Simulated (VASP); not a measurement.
Runs of VASP 6.6.1 on ZrB3. It takes space group Pm-3m (No. 221, cubic). The conventional cell has a = 3.428 Å, b = 3.428 Å, c = 3.428 Å, α = 90.00°, β = 90.00°, γ = 90.00°. Zr (site symmetry m-3m) has 12 B at 2.42 Å as nearest neighbours. B (site symmetry 4/mmm) is surrounded by 4 Zr at 2.42 Å and 8 B at 2.42 Å. The cell was built by a generator and needn't be a form met in nature.

```csv
task,cell,k mesh,cutoff (eV),gap on the mesh (eV),pressure (GPa),relaxed volume (Å³/atom)
relaxation of cell and atoms,relaxed,14 × 14 × 14,600,none,0.0,10.09
relaxation of cell and atoms,relaxed,6 × 6 × 6,600,none,0.0,(a)
single point,"Pm-3m, 10.09 Å³/atom",14 × 14 × 14,520,none,0.1,-
single point,"P4/mmm, 8.52 Å³/atom",6 × 6 × 6,520,none,43.8,-
single point,"Pm-3m, 10.07 Å³/atom",6 × 6 × 6,520,none,0.1,-
```

Alike in all rows: level PBE; potentials or basis VASP PAW PBE potentials, release 64 (Zr_sv, B); no spin polarisation; smearing gaussian 0.1 eV.

Question: Estimate the missing entries.

Answer: (a) 10.07.

Caveats: the volume moved by over 15 % at a fixed basis, so the end points are rough (some runs); the pressure on the cell as given is tens of GPa (some runs).

A k mesh can miss the band edges, and the runs leave out spin-orbit coupling on Zr.

A gap of «none» marks a metal or a gap under the smearing width.

Wall-clock times with 4 atoms in the input: PBE single point (3 runs), 16 to 69 s each; PBE cell relaxation (2 runs), 97 s to 2.6 min each. They ran on one MPI rank of Intel Xeon Platinum 8488C (Sapphire Rapids). Launch command: `mpirun -np 1 vasp_std > vasp.out`. Each time covers all that its run computed. The hosts were shared with other jobs.
